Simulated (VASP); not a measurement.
These are PBE GGA, VASP's PBE PAW potentials (set 64) (plane waves; VASP 6.6.1) values and carry that method's errors.

VASP input:

KPOINTS:
```
Automatic mesh
0
gamma
  4 4 1
0 0 0
```

### POSCAR
```
Ge(111) with 2 NH2 and H
1
    8.1458700000     0.0000000000     0.0000000000
   -4.0729350000     7.0545300000     0.0000000000
    0.0000000000     0.0000000000    29.7279970000
Ge H N
32 10 2
Direct
  0.0028926809   0.0012453524   0.3083488497
  0.1695382680   0.3346903712   0.3347235501
  0.1669388234   0.3338519286   0.4181396952
  0.3338544996   0.1674194825   0.4456489311
  0.3367739783   0.1690740377   0.5290891339
  0.0030223208   0.0051591100   0.5567288434
  0.9918241413   0.9948060794   0.6400390989
  0.1574197242   0.3269504999   0.6666892880
  0.0028926809   0.5012453524   0.3083488497
  0.1695382680   0.8346903712   0.3347235501
  0.1669388234   0.8338519286   0.4181396952
  0.3338544996   0.6674194825   0.4456489311
  0.3367739783   0.6690740377   0.5290891339
  0.0030223208   0.5051591100   0.5567288434
  0.9918241413   0.4948060794   0.6400390989
  0.1574197242   0.8269504999   0.6666892880
  0.5023548725   0.0018070141   0.3079762902
  0.6691919656   0.3354269014   0.3344172898
  0.6670924533   0.3349105761   0.4177528185
  0.8331991432   0.1675461733   0.4455540411
  0.8355829762   0.1712976708   0.5289576415
  0.5025883669   0.0022030750   0.5571424550
  0.4923108451   0.9983969467   0.6407019883
  0.6591589036   0.3320541032   0.6665180792
  0.5023548725   0.5018070141   0.3079762902
  0.6691919656   0.8354269014   0.3344172898
  0.6670924533   0.8349105761   0.4177528185
  0.8331991432   0.6675461733   0.4455540411
  0.8355829762   0.6712976708   0.5289576415
  0.5025883669   0.5022030750   0.5571424550
  0.4923108451   0.4983969467   0.6407019883
  0.6591589036   0.8320541032   0.6665180792
  0.0014084135   0.0005575413   0.2556730448
  0.0014084135   0.5005575413   0.2556730448
  0.5004371350   0.0005220813   0.2553067047
  0.5004371350   0.5005220813   0.2553067047
  0.1717878247   0.9294305302   0.7459587464
  0.0519312706   0.6968307127   0.7428459367
  0.1717878247   0.4294305302   0.7459587464
  0.0519312706   0.1968307127   0.7428459367
  0.6674467155   0.8349261053   0.7194132882
  0.6674467155   0.3349261053   0.7194132882
  0.1683396779   0.8149527073   0.7305562851
  0.1683396779   0.3149527073   0.7305562851
```

**INCAR**
```
# general
SYSTEM  = Ge(111) with 2 NH2 and H
PREC    = Normal
ENCUT   = 450
LREAL   = Auto
LASPH   = T
SYMPREC = 1E-4

# electronic loop
EDIFF   = 1E-6
NELM    = 100
NELMIN  = 4
ALGO    = Normal
LMAXMIX = 4

# smearing
ISMEAR  = 0
SIGMA   = 0.05

# functional
GGA     = PE

# output
LWAVE   = F
LCHARG  = F
LORBIT  = 11
LVHAR   = T

# other
LDIPOL  = T
IDIPOL  = 3
DIPOL   = 0.5 0.5 0.5
```

POTCAR, in this order: Ge H N (PBE.64 set). Program: vasp_std. Read from the step before: WAVECAR.

Output

**OSZICAR**
```
       N       E                     dE             d eps       ncg     rms          rms(c)
DAV:   1    -0.193519774060E+03   -0.19352E+03   -0.18360E-05  2053   0.187E-02    0.412E-03
DAV:   2    -0.193519771929E+03    0.21309E-05   -0.73879E-06  2448   0.153E-02    0.204E-03
DAV:   3    -0.193519771606E+03    0.32282E-06   -0.15088E-06  1592   0.532E-03    0.111E-03
DAV:   4    -0.193519771666E+03   -0.60064E-07   -0.12150E-06  1368   0.277E-03
   1 F= -.19351977E+03 E0= -.19351974E+03  d E =-.549886E-04
```

File OUTCAR:
```
------------------------ aborting loop because EDIFF is reached ----------------------------------------
  FORCE on cell =-STRESS in cart. coord.  units (eV):
  Direction    XX          YY          ZZ          XY          YZ          ZX
  --------------------------------------------------------------------------------------
  Total        2.8873065      2.7678870      3.8076262     -0.1154912     -0.0390249      0.8020402
  in kB        2.7078977      2.5958986      3.5710315     -0.1083149     -0.0366000      0.7522037
  external PRESSURE =       2.9582759 kB  Pullay stress =       0.0000000 kB
  volume of cell :     1708.33
      direct lattice vectors                 reciprocal lattice vectors
     8.145870000  0.000000000  0.000000000     0.122761596  0.070876444  0.000000000
    -4.072935000  7.054530000  0.000000000     0.000000000  0.141752888  0.000000000
     0.000000000  0.000000000 29.727997000     0.000000000  0.000000000  0.033638324
 POSITION                                       TOTAL-FORCE (eV/Angst)
 -----------------------------------------------------------------------------------
      0.01849      0.00879      9.16659        -0.007529      0.001290     -0.002883
      0.01786      2.36108      9.95066         0.000474     -0.001120     -0.016768
      0.00010      2.35517     12.43046         0.001816      0.026419     -0.030120
      2.03765      1.18107     13.24825         0.001629      0.004085     -0.002284
      2.05469      1.19274     15.72876        -0.032054      0.006694      0.033834
      0.00361      0.03640     16.55043        -0.040021     -0.051358     -0.059454
      4.02749      7.01789     19.02708        -0.002539      0.026716     -0.067565
     -0.04933      2.30648     19.81934         0.034169     -0.027520      0.143618
     -2.01798      3.53605      9.16659        -0.007529      0.001290     -0.002883
     -2.01860      5.88835      9.95066         0.000474     -0.001120     -0.016768
     -2.03636      5.88243     12.43046         0.001816      0.026419     -0.030120
      0.00118      4.70833     13.24825         0.001629      0.004085     -0.002284
      0.01822      4.72000     15.72876        -0.032054      0.006694      0.033834
     -2.03286      3.56366     16.55043        -0.040021     -0.051358     -0.059454
      6.06396      3.49062     19.02708        -0.002539      0.026716     -0.067565
     -2.08580      5.83375     19.81934         0.034169     -0.027520      0.143618
      4.08476      0.01275      9.15552         0.007658      0.014797     -0.004165
      4.08498      2.36628      9.94156         0.008201     -0.010385     -0.026098
      4.06998      2.36264     12.41895         0.012981     -0.027361     -0.000106
      6.10473      1.18196     13.24543        -0.008319      0.028884      0.003671
      6.10887      1.20842     15.72485         0.013816     -0.004272      0.046245
      4.08505      0.01554     16.56273        -0.009203      0.021351     -0.011334
     -0.05611      7.04322     19.04679         0.032808      0.008809     -0.040671
      4.01699      2.34249     19.81425         0.016566     -0.004817      0.139947
      2.04829      3.54001      9.15552         0.007658      0.014797     -0.004165
      2.04851      5.89354      9.94156         0.008201     -0.010385     -0.026098
      2.03351      5.88990     12.41895         0.012981     -0.027361     -0.000106
      4.06826      4.70922     13.24543        -0.008319      0.028884      0.003671
      4.07240      4.73569     15.72485         0.013816     -0.004272      0.046245
      2.04858      3.54281     16.56273        -0.009203      0.021351     -0.011334
      1.98036      3.51596     19.04679         0.032808      0.008809     -0.040671
      1.98052      5.86975     19.81425         0.016566     -0.004817      0.139947
      0.00920      0.00393      7.60065         0.004666      0.002352     -0.049823
     -2.02727      3.53120      7.60065         0.004666      0.002352     -0.049823
      4.07437      0.00368      7.58976        -0.003044      0.002257     -0.047010
      2.03790      3.53095      7.58976        -0.003044      0.002257     -0.047010
     -2.38615      6.55670     22.17586         0.143261     -0.037997     -0.078755
     -2.41512      4.91581     22.08332        -0.069300     -0.007201     -0.040418
     -0.34968      3.02943     22.17586         0.143261     -0.037997     -0.078755
     -0.37865      1.38855     22.08332        -0.069300     -0.007201     -0.040418
      2.03633      5.89001     21.38672        -0.027894     -0.012254     -0.044252
      4.07280      2.36275     21.38672        -0.027894     -0.012254     -0.044252
     -1.94798      5.74911     21.71798        -0.078144      0.040630      0.154388
      0.08849      2.22184     21.71798        -0.078144      0.040630      0.154388
 -----------------------------------------------------------------------------------
    total drift:                                0.176199      0.157070      0.056843
  FREE ENERGIE OF THE ION-ELECTRON SYSTEM (eV)
  ---------------------------------------------------
  free  energy   TOTEN  =      -193.5197716659 eV

  energy  without entropy=     -193.5197166773  energy(sigma->0) =     -193.51974417

 total charge

# of ion       s       p       d       tot
------------------------------------------
    1        1.109   1.288   0.068   2.465
    2        1.122   1.240   0.055   2.417
    3        1.128   1.222   0.055   2.406
    4        1.131   1.218   0.056   2.404
    5        1.131   1.217   0.055   2.404
    6        1.129   1.218   0.055   2.403
    7        1.129   1.252   0.054   2.434
    8        1.106   1.226   0.107   2.439
    9        1.109   1.288   0.068   2.465
   10        1.122   1.240   0.055   2.417
   11        1.128   1.222   0.055   2.406
   12        1.131   1.218   0.056   2.404
   13        1.131   1.217   0.055   2.404
   14        1.129   1.218   0.055   2.403
   15        1.129   1.252   0.054   2.434
   16        1.106   1.226   0.107   2.439
   17        1.109   1.287   0.068   2.464
   18        1.122   1.240   0.055   2.417
   19        1.128   1.223   0.055   2.406
   20        1.131   1.219   0.056   2.405
   21        1.132   1.215   0.055   2.402
   22        1.129   1.219   0.055   2.403
   23        1.127   1.239   0.054   2.420
   24        1.108   1.287   0.068   2.463
   25        1.109   1.287   0.068   2.464
   26        1.122   1.240   0.055   2.417
   27        1.128   1.223   0.055   2.406
   28        1.131   1.219   0.056   2.405
   29        1.132   1.215   0.055   2.402
   30        1.129   1.219   0.055   2.403
   31        1.127   1.239   0.054   2.420
   32        1.108   1.287   0.068   2.463
   33        0.529   0.011   0.000   0.540
   34        0.529   0.011   0.000   0.540
   35        0.529   0.011   0.000   0.540
   36        0.529   0.011   0.000   0.540
   37        0.632   0.080   0.000   0.712
   38        0.638   0.081   0.000   0.719
   39        0.632   0.080   0.000   0.712
   40        0.638   0.081   0.000   0.719
...
```
(Selected blocks of OUTCAR.)

This is a single-point run at fixed positions and cell: the electronic loop converged, but forces of up to 0.18 eV/Å remain, so the structure is not fully relaxed.  The stress is averaged over a cell that includes the vacuum, so it is not the pressure of bulk Ge.

The cell is a thin slab with vacuum, built from Ge (diamond).
